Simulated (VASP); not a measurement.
**From VASP inputs to the unnamed code: CuF (strained zincblende)**

INCAR

```
LREAL = .FALSE.
NSW = 0
PREC = Accurate
METAGGA = R2SCAN
EDIFF = 1E-7
LCHARG = .FALSE.
NBANDS = 16
ALGO = Normal
LASPH = .TRUE.
ISMEAR = 0
NELM = 120
IBRION = -1
SIGMA = 0.01
ENCUT = 520
LWAVE = .FALSE.
ISIF = 2
```

KPOINTS

```
KPOINTS created by Atomic Simulation Environment
0
Gamma
10 10 10
0 0 0
```

KPOINTS_OPT

```
special points
7
Reciprocal
0.0000000000 0.0000000000 0.0000000000 1
-0.5000000000 -0.5000000000 0.0000000000 1
-0.3750000000 -0.3750000000 0.2500000000 1
-0.3750000000 0.0000000000 0.3750000000 1
0.0000000000 0.0000000000 0.5000000000 1
-0.5000000000 -0.2500000000 0.2500000000 1
-0.1500000000 -0.1500000000 0.0000000000 1
```

POSCAR

```
Cu F
 1.0000000000000000
    -0.0583141300000000    2.3899233603000001    2.3899233603000001
     2.3899233603000001   -0.0583141300000000    2.3899233603000001
     2.3316092302999998    2.3316092302999998    0.0000000000000000
 Cu  F
   1   1
Cartesian
 -0.0000000000000001 -0.0000000000000001 -0.2994299615225205
  1.1658046151499999  1.1658046151499999  1.4943916416725207
```

VASP ran with the recommended PBE PAW datasets (18 valence electrons in the cell).

Q: Translate these files to an unnamed-code input.

A: 

```yaml
crystal:
  lattice:
    - [-0.05831413, 2.3899233603, 2.3899233603]
    - [2.3899233603, -0.05831413, 2.3899233603]
    - [2.3316092303, 2.3316092303, 0.0]
  atoms:
    - { symbol: Cu, position: [-0.0626442602, -0.0626442602, 0.0626442602] }
    - { symbol: F, position: [0.3126442602, 0.3126442602, 0.1873557398] }
kpoints:
  mp_grid: { grid: [10, 10, 10] }
  band_path:
    path:
      - [0.0, 0.0, 0.0]
      - [-0.5, -0.5, 0.0]
      - [-0.375, -0.375, 0.25]
      - [-0.375, 0.0, 0.375]
      - [0.0, 0.0, 0.5]
      - [-0.5, -0.25, 0.25]
      - [-0.15, -0.15, 0.0]
    npoints: 1
hamiltonian:
  xc: r2scan
scf:
  occupations: { method: fixed }
  n_extra_bands: 4
output:
  forces: true
  stress: true
  eigenvalues: true
```

Other inputs would serve too.

Each program uses its own PAW datasets. VASP's cell holds 18 valence electrons and the unnamed code's 26. The unnamed code's stress includes a Pulay correction; VASP's doesn't.

Time and hardware: the r2SCAN single point behind this (2 atoms in its input) needed 2.9 min (wall time) on one MPI rank of Intel Xeon 6975P-C. The command was `mpirun -np 1 vasp_std`. The host was shared with other jobs, which can slow a run.
